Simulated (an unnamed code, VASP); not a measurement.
# SiC (wurtzite SiC, size series): VASP beside the unnamed code, part 2 of 3

One calculation is typed for both programs; each brings its own data sets. How far apart do they land? Of the first pair: The structure shown is the start of the unnamed-code relaxation below; VASP solves that cell, so the two are compared at the walk's first step.

VASP 6.6.1 and the unnamed code.

So far. Step 3 (VASP: single point, r2SCAN, start cell, pair 1): The run ends at a pressure of 0.26 GPa, with forces up to 0.24 eV/Å.

### Step 5. The unnamed code: single point, r2SCAN, pair 2

Level of this step: the unnamed code beside VASP: Kohn-Sham DFT, plane waves, r2SCAN (unnamed code).

A single point takes one fixed geometry, so differences don't come from the geometry; what else differs is listed under the comparison.

The cell is taken from a series of runs on this material, whose earlier steps may have relaxed, scaled, displaced or heated it; both programs get it as it stands.

File input.yaml:

```yaml
crystal:
  lattice:
    - [9.228, 0.0, 0.0]
    - [-4.614, 7.99168, 0.0]
    - [0.0, 0.0, 10.096]
  atoms:
    - { symbol: Si, position: [0.0, 0.0, 0.0] }
    - { symbol: C, position: [0.11111, 0.22222, 0.0625] }
    - { symbol: Si, position: [0.11111, 0.22222, 0.25] }
    - { symbol: C, position: [0.0, 0.0, 0.3125] }
    - { symbol: Si, position: [0.0, 0.0, 0.5] }
    - { symbol: C, position: [0.11111, 0.22222, 0.5625] }
    - { symbol: Si, position: [0.11111, 0.22222, 0.75] }
    - { symbol: C, position: [0.0, 0.0, 0.8125] }
    - { symbol: Si, position: [0.0, 0.33333, 0.0] }
    - { symbol: C, position: [0.11111, 0.55556, 0.0625] }
    - { symbol: Si, position: [0.11111, 0.55556, 0.25] }
    - { symbol: C, position: [0.0, 0.33333, 0.3125] }
    - { symbol: Si, position: [0.0, 0.33333, 0.5] }
    - { symbol: C, position: [0.11111, 0.55556, 0.5625] }
    - { symbol: Si, position: [0.11111, 0.55556, 0.75] }
    - { symbol: C, position: [0.0, 0.33333, 0.8125] }
    - { symbol: Si, position: [0.0, 0.66667, 0.0] }
    - { symbol: C, position: [0.11111, 0.88889, 0.0625] }
    - { symbol: Si, position: [0.11111, 0.88889, 0.25] }
    - { symbol: C, position: [0.0, 0.66667, 0.3125] }
    - { symbol: Si, position: [0.0, 0.66667, 0.5] }
    - { symbol: C, position: [0.11111, 0.88889, 0.5625] }
    - { symbol: Si, position: [0.11111, 0.88889, 0.75] }
    - { symbol: C, position: [0.0, 0.66667, 0.8125] }
    - { symbol: Si, position: [0.33333, 0.0, 0.0] }
    - { symbol: C, position: [0.44444, 0.22222, 0.0625] }
    - { symbol: Si, position: [0.44444, 0.22222, 0.25] }
    - { symbol: C, position: [0.33333, 0.0, 0.3125] }
    - { symbol: Si, position: [0.33333, 0.0, 0.5] }
    - { symbol: C, position: [0.44444, 0.22222, 0.5625] }
    - { symbol: Si, position: [0.44444, 0.22222, 0.75] }
    - { symbol: C, position: [0.33333, 0.0, 0.8125] }
    - { symbol: Si, position: [0.33333, 0.33333, 0.0] }
    - { symbol: C, position: [0.44444, 0.55556, 0.0625] }
    - { symbol: Si, position: [0.44444, 0.55556, 0.25] }
    - { symbol: C, position: [0.33333, 0.33333, 0.3125] }
    - { symbol: Si, position: [0.33333, 0.33333, 0.5] }
    - { symbol: C, position: [0.44444, 0.55556, 0.5625] }
    - { symbol: Si, position: [0.44444, 0.55556, 0.75] }
    - { symbol: C, position: [0.33333, 0.33333, 0.8125] }
    - { symbol: Si, position: [0.33333, 0.66667, 0.0] }
    - { symbol: C, position: [0.44444, 0.88889, 0.0625] }
    - { symbol: Si, position: [0.44444, 0.88889, 0.25] }
    - { symbol: C, position: [0.33333, 0.66667, 0.3125] }
    - { symbol: Si, position: [0.33333, 0.66667, 0.5] }
    - { symbol: C, position: [0.44444, 0.88889, 0.5625] }
    - { symbol: Si, position: [0.44444, 0.88889, 0.75] }
    - { symbol: C, position: [0.33333, 0.66667, 0.8125] }
    - { symbol: Si, position: [0.66667, 0.0, 0.0] }
    - { symbol: C, position: [0.77778, 0.22222, 0.0625] }
    - { symbol: Si, position: [0.77778, 0.22222, 0.25] }
    - { symbol: C, position: [0.66667, 0.0, 0.3125] }
    - { symbol: Si, position: [0.66667, 0.0, 0.5] }
    - { symbol: C, position: [0.77778, 0.22222, 0.5625] }
    - { symbol: Si, position: [0.77778, 0.22222, 0.75] }
    - { symbol: C, position: [0.66667, 0.0, 0.8125] }
    - { symbol: Si, position: [0.66667, 0.33333, 0.0] }
    - { symbol: C, position: [0.77778, 0.55556, 0.0625] }
    - { symbol: Si, position: [0.77778, 0.55556, 0.25] }
    - { symbol: C, position: [0.66667, 0.33333, 0.3125] }
    - { symbol: Si, position: [0.66667, 0.33333, 0.5] }
    - { symbol: C, position: [0.77778, 0.55556, 0.5625] }
    - { symbol: Si, position: [0.77778, 0.55556, 0.75] }
    - { symbol: C, position: [0.66667, 0.33333, 0.8125] }
    - { symbol: Si, position: [0.66667, 0.66667, 0.0] }
    - { symbol: C, position: [0.77778, 0.88889, 0.0625] }
    - { symbol: Si, position: [0.77778, 0.88889, 0.25] }
    - { symbol: C, position: [0.66667, 0.66667, 0.3125] }
    - { symbol: Si, position: [0.66667, 0.66667, 0.5] }
    - { symbol: C, position: [0.77778, 0.88889, 0.5625] }
    - { symbol: Si, position: [0.77778, 0.88889, 0.75] }
    - { symbol: C, position: [0.66667, 0.66667, 0.8125] }
kpoints:
  mp_grid: { grid: [1, 1, 1] }
hamiltonian:
  xc: r2scan
scf:
  occupations: { method: fermi_dirac, width: 0.025 }
output:
  forces: true
  stress: true
  populations: true
  dos:
    method: { smearing: { sigma: 0.1 } }
    de: 0.1
    projected: { site_lists: { C: [C], Si: [Si] } }
  eigenvalues: true
```

On the command line:

```
$ dft run input.yaml --threads 4 --pin off --max-ram 8192MiB --backend cpu --events-out ev --progress --plain --runs-dir out
```

Log:

```text
[...]
SCF converged after 7 iterations
Free energy (F): -32078.816831 eV
[...]
Internal energy: -32078.816831 eV  (E = F + TS)
E sigma→0 (E₀):  -32078.816831 eV
Fermi energy:    10.880156 eV
[...]
--- Forces (eV/Å), atoms counted from 1 ---
  atom   1  Si    -0.00000000     0.00000000     0.23838538
[...]
--- Band table (eV) ---
[...]
--- Löwdin populations: 72 sites ---
  site symbol       q [e]
     0     Si      2.8543
     1      C      5.0598
     2     Si      2.8543
     3      C      5.0598
     4     Si      2.8543
     5      C      5.0598
     6     Si      2.8543
     7      C      5.0598
[...]
68     Si      2.8543
    69      C      5.0598
    70     Si      2.8543
    71      C      5.0598
  spilling = 0.010736 (of n_electrons = 288.000000)
[key lines of the parts left out:]
P = ⅓ Tr σ = 0.5983 GPa (5.983 kbar)
```

Run time: 16 s. Hardware: 4 threads of Arm Neoverse V1, shared host; peak memory 2.1 GiB.

### Step 6. VASP: single point, r2SCAN, pair 2

The same cell, functional, mesh and smearing now go to VASP, with its own data sets.

File INCAR:

```
SYSTEM = SiC
PREC = Accurate
ENCUT = 660
EDIFF = 1E-06
NELM = 120
ISMEAR = -1
SIGMA = 0.025
LREAL = Auto
ALGO = Normal
METAGGA = R2SCAN
LASPH = .TRUE.
NBANDS = 200
LORBIT = 11
LWAVE = .FALSE.
LCHARG = .FALSE.
ISIF = 2
GGA_COMPAT = .FALSE.
EFERMI = MIDGAP
LMIXTAU = .TRUE.
NCORE = 2
```

File POSCAR:

```
SiC
1.0
    9.2280000000      0.0000000000      0.0000000000
   -4.6140000000      7.9916800000      0.0000000000
    0.0000000000      0.0000000000     10.0960000000
Si C
36 36
Direct
    0.0000011111      0.0000022222      0.0000000000
    0.1111122222      0.2222244444      0.2500000000
    0.0000011111      0.0000022222      0.5000000000
    0.1111122222      0.2222244444      0.7500000000
    0.0000011111      0.3333355556      0.0000000000
    0.1111122222      0.5555577778      0.2500000000
    0.0000011111      0.3333355556      0.5000000000
    0.1111122222      0.5555577778      0.7500000000
    0.0000011111      0.6666688889      0.0000000000
    0.1111122222      0.8888911111      0.2500000000
    0.0000011111      0.6666688889      0.5000000000
    0.1111122222      0.8888911111      0.7500000000
    0.3333344444      0.0000022222      0.0000000000
    0.4444455556      0.2222244444      0.2500000000
    0.3333344444      0.0000022222      0.5000000000
    0.4444455556      0.2222244444      0.7500000000
    0.3333344444      0.3333355556      0.0000000000
    0.4444455556      0.5555577778      0.2500000000
    0.3333344444      0.3333355556      0.5000000000
    0.4444455556      0.5555577778      0.7500000000
    0.3333344444      0.6666688889      0.0000000000
    0.4444455556      0.8888911111      0.2500000000
    0.3333344444      0.6666688889      0.5000000000
    0.4444455556      0.8888911111      0.7500000000
    0.6666677778      0.0000022222      0.0000000000
    0.7777788889      0.2222244444      0.2500000000
    0.6666677778      0.0000022222      0.5000000000
    0.7777788889      0.2222244444      0.7500000000
    0.6666677778      0.3333355556      0.0000000000
    0.7777788889      0.5555577778      0.2500000000
    0.6666677778      0.3333355556      0.5000000000
    0.7777788889      0.5555577778      0.7500000000
    0.6666677778      0.6666688889      0.0000000000
    0.7777788889      0.8888911111      0.2500000000
    0.6666677778      0.6666688889      0.5000000000
    0.7777788889      0.8888911111      0.7500000000
    0.1111122222      0.2222244444      0.0625000000
    0.0000011111      0.0000022222      0.3125000000
    0.1111122222      0.2222244444      0.5625000000
    0.0000011111      0.0000022222      0.8125000000
    0.1111122222      0.5555577778      0.0625000000
    0.0000011111      0.3333355556      0.3125000000
    0.1111122222      0.5555577778      0.5625000000
    0.0000011111      0.3333355556      0.8125000000
    0.1111122222      0.8888911111      0.0625000000
    0.0000011111      0.6666688889      0.3125000000
    0.1111122222      0.8888911111      0.5625000000
    0.0000011111      0.6666688889      0.8125000000
    0.4444455556      0.2222244444      0.0625000000
    0.3333344444      0.0000022222      0.3125000000
    0.4444455556      0.2222244444      0.5625000000
    0.3333344444      0.0000022222      0.8125000000
    0.4444455556      0.5555577778      0.0625000000
    0.3333344444      0.3333355556      0.3125000000
    0.4444455556      0.5555577778      0.5625000000
    0.3333344444      0.3333355556      0.8125000000
    0.4444455556      0.8888911111      0.0625000000
    0.3333344444      0.6666688889      0.3125000000
    0.4444455556      0.8888911111      0.5625000000
    0.3333344444      0.6666688889      0.8125000000
    0.7777788889      0.2222244444      0.0625000000
    0.6666677778      0.0000022222      0.3125000000
    0.7777788889      0.2222244444      0.5625000000
    0.6666677778      0.0000022222      0.8125000000
    0.7777788889      0.5555577778      0.0625000000
    0.6666677778      0.3333355556      0.3125000000
    0.7777788889      0.5555577778      0.5625000000
    0.6666677778      0.3333355556      0.8125000000
    0.7777788889      0.8888911111      0.0625000000
    0.6666677778      0.6666688889      0.3125000000
    0.7777788889      0.8888911111      0.5625000000
    0.6666677778      0.6666688889      0.8125000000
```

File KPOINTS:

```
Automatic mesh
0
Gamma
1 1 1
0 0 0
```

The projector-augmented-wave data sets are Si and C (PBE family, release 64).

On the command line:

```
$ mpirun -np 8 vasp_gam
```

Log:

```text
[banner, memory and clock lines left out]
running    8 mpi-ranks, on    1 nodes
[...]
[... a notice as in an earlier step ...]

 LDA part: xc-table for (None), standard interpolation
 POSCAR, INCAR and KPOINTS ok, starting setup
[...]
entering main loop
       N       E                     dE             d eps       ncg     rms          rms(c)
DAV:   1     0.176756441006E+04    0.17676E+04   -0.17871E+05   400   0.173E+03
DAV:   2    -0.589077746387E+03   -0.23566E+04   -0.22001E+04   512   0.311E+02
DAV:   3    -0.793356612012E+03   -0.20428E+03   -0.20194E+03   504   0.855E+01
DAV:   4    -0.798078942749E+03   -0.47223E+01   -0.47037E+01   488   0.140E+01
[...]
DAV:  21    -0.686757002751E+03   -0.17734E-04   -0.78241E-06   432   0.985E-03    0.326E-03
DAV:  22    -0.686757004069E+03   -0.13184E-05   -0.91054E-07   248   0.350E-03    0.135E-03
DAV:  23    -0.686757004235E+03   -0.16630E-06   -0.60371E-08   224   0.688E-04
   1 F= -.68675700E+03 E0= -.68675700E+03  d E =0.000000E+00
```

Parts of OUTCAR (step 6):

```text
 POSITION                                       TOTAL-FORCE (eV/Angst)
 -----------------------------------------------------------------------------------
     -0.00000      0.00002      0.00000        -0.000000      0.000000      0.238798
      0.00000      1.77595      2.52400         0.000000     -0.000000      0.238798
     -0.00000      0.00002      5.04800        -0.000000      0.000000      0.238798
      0.00000      1.77595      7.57200         0.000000     -0.000000      0.238798
     -1.53800      2.66391      0.00000        -0.000000     -0.000000      0.238798
     -1.53800      4.43984      2.52400         0.000000     -0.000000      0.238798
     -1.53800      2.66391      5.04800         0.000000     -0.000000      0.238798
     -1.53800      4.43984      7.57200         0.000000     -0.000000      0.238798
     -3.07600      5.32780      0.00000        -0.000000     -0.000000      0.238798
     -3.07600      7.10373      2.52400         0.000000     -0.000000      0.238798
     -3.07600      5.32780      5.04800         0.000000      0.000000      0.238798
     -3.07600      7.10373      7.57200         0.000000     -0.000000      0.238798
      3.07600      0.00002      0.00000        -0.000000      0.000000      0.238798
      3.07600      1.77595      2.52400         0.000000     -0.000000      0.238798
[...]
-----------------------------------------------------------------------------------
    total drift:                                0.000000     -0.100030     -0.006756

  FREE ENERGIE OF THE ION-ELECTRON SYSTEM (eV)
  ---------------------------------------------------
  free  energy   TOTEN  =      -686.7570042353 eV

  energy  without entropy=     -686.7570042353  energy(sigma->0) =     -686.75700424
```

The run ends at a pressure of 0.18 GPa, with forces up to 0.24 eV/Å.

### Step 7. Side by side

What differs besides the data sets and the points named for the pairs above, as far as they apply: the unnamed code takes its cutoff from its data sets, VASP runs at 660 eV. Total energies have different zeros and are not compared.

Compared:

| quantity | unnamed code | VASP | difference |
| --- | --- | --- | --- |
| pressure (GPa) | 0.60 | 0.18 | +0.41 |
| gap on the k mesh (eV) | 2.554 | 2.563 | -0.009 |

Forces on 7 of the 72 atoms, those with the largest forces and the largest differences (eV/Å; atoms numbered as in POSCAR):

| atom | unnamed code x, y, z | VASP x, y, z |
| --- | --- | --- |
| Si1 | 0.000, 0.000, 0.238 | 0.000, 0.000, 0.239 |
| Si2 | 0.000, 0.000, 0.238 | 0.000, 0.000, 0.239 |
| Si3 | 0.000, 0.000, 0.238 | 0.000, 0.000, 0.239 |
| Si4 | 0.000, 0.000, 0.238 | 0.000, 0.000, 0.239 |
| Si5 | 0.000, 0.000, 0.238 | 0.000, 0.000, 0.239 |
| Si6 | 0.000, 0.000, 0.238 | 0.000, 0.000, 0.239 |
| Si7 | 0.000, 0.000, 0.238 | 0.000, 0.000, 0.239 |

The forces differ by 0.2 meV/Å r.m.s., which is 0.2 % of the r.m.s. force of 0.138 eV/Å (both taken over all components). A gap on the mesh is an upper bound, since the band edges may lie between its points.

### Step 8. VASP: single point, r2SCAN, pair 3

A single point takes one fixed geometry, so differences don't come from the geometry; what else differs is listed under the comparison.

INCAR is that of step 6.

File POSCAR:

```
SiC
1.0
    9.2280000000      0.0000000000      0.0000000000
   -4.6140000000      7.9916800000      0.0000000000
    0.0000000000      0.0000000000     10.0960000000
Si C
36 36
Direct
    0.0000011111      0.0000022222      0.0006400000
    0.1111122222      0.2222244444      0.2506400000
    0.0000011111      0.0000022222      0.5006400000
    0.1111122222      0.2222244444      0.7506400000
    0.0000011111      0.3333355556      0.0006400000
    0.1111122222      0.5555577778      0.2506400000
    0.0000011111      0.3333355556      0.5006400000
    0.1111122222      0.5555577778      0.7506400000
    0.0000011111      0.6666688889      0.0006400000
    0.1111122222      0.8888911111      0.2506400000
    0.0000011111      0.6666688889      0.5006400000
    0.1111122222      0.8888911111      0.7506400000
    0.3333344444      0.0000022222      0.0006400000
    0.4444455556      0.2222244444      0.2506400000
    0.3333344444      0.0000022222      0.5006400000
    0.4444455556      0.2222244444      0.7506400000
    0.3333344444      0.3333355556      0.0006400000
    0.4444455556      0.5555577778      0.2506400000
    0.3333344444      0.3333355556      0.5006400000
    0.4444455556      0.5555577778      0.7506400000
    0.3333344444      0.6666688889      0.0006400000
    0.4444455556      0.8888911111      0.2506400000
    0.3333344444      0.6666688889      0.5006400000
    0.4444455556      0.8888911111      0.7506400000
    0.6666677778      0.0000022222      0.0006400000
    0.7777788889      0.2222244444      0.2506400000
    0.6666677778      0.0000022222      0.5006400000
    0.7777788889      0.2222244444      0.7506400000
    0.6666677778      0.3333355556      0.0006400000
    0.7777788889      0.5555577778      0.2506400000
    0.6666677778      0.3333355556      0.5006400000
    0.7777788889      0.5555577778      0.7506400000
    0.6666677778      0.6666688889      0.0006400000
    0.7777788889      0.8888911111      0.2506400000
    0.6666677778      0.6666688889      0.5006400000
    0.7777788889      0.8888911111      0.7506400000
    0.1111122222      0.2222244444      0.0618600000
    0.0000011111      0.0000022222      0.3118600000
    0.1111122222      0.2222244444      0.5618600000
    0.0000011111      0.0000022222      0.8118600000
    0.1111122222      0.5555577778      0.0618600000
    0.0000011111      0.3333355556      0.3118600000
    0.1111122222      0.5555577778      0.5618600000
    0.0000011111      0.3333355556      0.8118600000
    0.1111122222      0.8888911111      0.0618600000
    0.0000011111      0.6666688889      0.3118600000
    0.1111122222      0.8888911111      0.5618600000
    0.0000011111      0.6666688889      0.8118600000
    0.4444455556      0.2222244444      0.0618600000
    0.3333344444      0.0000022222      0.3118600000
    0.4444455556      0.2222244444      0.5618600000
    0.3333344444      0.0000022222      0.8118600000
    0.4444455556      0.5555577778      0.0618600000
    0.3333344444      0.3333355556      0.3118600000
    0.4444455556      0.5555577778      0.5618600000
    0.3333344444      0.3333355556      0.8118600000
    0.4444455556      0.8888911111      0.0618600000
    0.3333344444      0.6666688889      0.3118600000
    0.4444455556      0.8888911111      0.5618600000
    0.3333344444      0.6666688889      0.8118600000
    0.7777788889      0.2222244444      0.0618600000
    0.6666677778      0.0000022222      0.3118600000
    0.7777788889      0.2222244444      0.5618600000
    0.6666677778      0.0000022222      0.8118600000
    0.7777788889      0.5555577778      0.0618600000
    0.6666677778      0.3333355556      0.3118600000
    0.7777788889      0.5555577778      0.5618600000
    0.6666677778      0.3333355556      0.8118600000
    0.7777788889      0.8888911111      0.0618600000
    0.6666677778      0.6666688889      0.3118600000
    0.7777788889      0.8888911111      0.5618600000
    0.6666677778      0.6666688889      0.8118600000
```

KPOINTS is that of step 6.

On the command line:

```
$ mpirun -np 8 vasp_gam
```

Log:

```text
[... set-up lines as in an earlier step ...]
 entering main loop
       N       E                     dE             d eps       ncg     rms          rms(c)
DAV:   1     0.176814474657E+04    0.17681E+04   -0.17871E+05   400   0.173E+03
DAV:   2    -0.589030722279E+03   -0.23572E+04   -0.22003E+04   512   0.311E+02
DAV:   3    -0.793408297584E+03   -0.20438E+03   -0.20204E+03   504   0.855E+01
DAV:   4    -0.798133879856E+03   -0.47256E+01   -0.47070E+01   488   0.140E+01
[...]
DAV:  21    -0.686813233028E+03   -0.14497E-04   -0.71279E-06   424   0.959E-03    0.439E-03
DAV:  22    -0.686813234306E+03   -0.12777E-05   -0.12004E-06   240   0.403E-03    0.125E-03
DAV:  23    -0.686813234521E+03   -0.21492E-06   -0.91751E-08   224   0.815E-04
   1 F= -.68681323E+03 E0= -.68681323E+03  d E =0.000000E+00
```

OUTCAR, selected parts (step 8):

```text
 POSITION                                       TOTAL-FORCE (eV/Angst)
 -----------------------------------------------------------------------------------
     -0.00000      0.00002      0.00646        -0.000000     -0.000000      0.005434
      0.00000      1.77595      2.53046         0.000000     -0.000000      0.005434
     -0.00000      0.00002      5.05446        -0.000000      0.000000      0.005434
      0.00000      1.77595      7.57846         0.000000     -0.000000      0.005434
     -1.53800      2.66391      0.00646        -0.000000     -0.000000      0.005434
     -1.53800      4.43984      2.53046         0.000000     -0.000000      0.005434
     -1.53800      2.66391      5.05446        -0.000000      0.000000      0.005434
     -1.53800      4.43984      7.57846         0.000000      0.000000      0.005434
     -3.07600      5.32780      0.00646        -0.000000     -0.000000      0.005434
     -3.07600      7.10373      2.53046         0.000000     -0.000000      0.005434
     -3.07600      5.32780      5.05446        -0.000000     -0.000000      0.005434
     -3.07600      7.10373      7.57846         0.000000      0.000000      0.005434
      3.07600      0.00002      0.00646        -0.000000     -0.000000      0.005434
      3.07600      1.77595      2.53046         0.000000     -0.000000      0.005434
[...]
-----------------------------------------------------------------------------------
    total drift:                                0.000000     -0.099095     -0.007081

  FREE ENERGIE OF THE ION-ELECTRON SYSTEM (eV)
  ---------------------------------------------------
  free  energy   TOTEN  =      -686.8132345211 eV

  energy  without entropy=     -686.8132345211  energy(sigma->0) =     -686.81323452
```

The run ends at a pressure of 0.17 GPa, with forces up to 0.0054 eV/Å.

[end of part 2 of 3]

[Lines on the potential files, build, host, timing and source positions are cut from VASP's logs without a mark.]

[Logs are printed without paths, hosts, clocks, repeated set-up lines and the standing remarks that a program may print on its own settings, such as how far it seeks lower states.]

[Hosts, paths, dates, database ids (printed as entryN), source tags and the programs' standing remarks are cut or masked in the printed files.]

[VASP runs that did not converge can be left out without a line of their own.]
